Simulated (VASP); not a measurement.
BaF$_{2}$ (fluorite):

```
BaF2
1.0
    0.00000     3.10000     3.10000
    3.10000     0.00000     3.10000
    3.10000     3.10000     0.00000
Ba F
1 2
Cartesian
  0.00000   0.00000   0.00000
  1.55000   1.55000   1.55000
  4.65000   4.65000   4.65000
```

The lowest empty band near Γ, direction [100], from PBE with spin-orbit coupling in VASP (PAW); its two spin partners are averaged. The gap over the points computed is 6.75 eV, and the next band on that side lies 2.41 eV away at the edge.

Settings: 520 eV cut-off, 7×7×7 Γ-centred mesh, Gaussian smearing of 0.050 eV, potentials Ba_sv F.

```json
[
 {"distance from the edge in k (1/Å)": "0.025", "distance in energy (meV)": "4.9"},
 {"distance from the edge in k (1/Å)": "0.035", "distance in energy (meV)": "9.6"},
 {"distance from the edge in k (1/Å)": "0.050", "distance in energy (meV)": "19.5"},
 {"distance from the edge in k (1/Å)": "0.070", "distance in energy (meV)": "38.2"}
]
```

Task: Fit E(1 + αE) = ħ²k²/2m* (ħ²/2m0 = 3.810 eV Å²) and predict the row at 0.095 1/Å.

Result: The rows don't resolve α, so a parabola serves: the electron mass is m* = 0.489 m0, and so 70.4 meV. The run gave 69.9 meV, -0.5 meV from the fit.

Left out are points under 3 meV from the edge, since the levels carry 0.1 meV, and points farther than half the way to the next band.

The compound is BaF2 in the fluorite structure. The cell was not relaxed at this level.
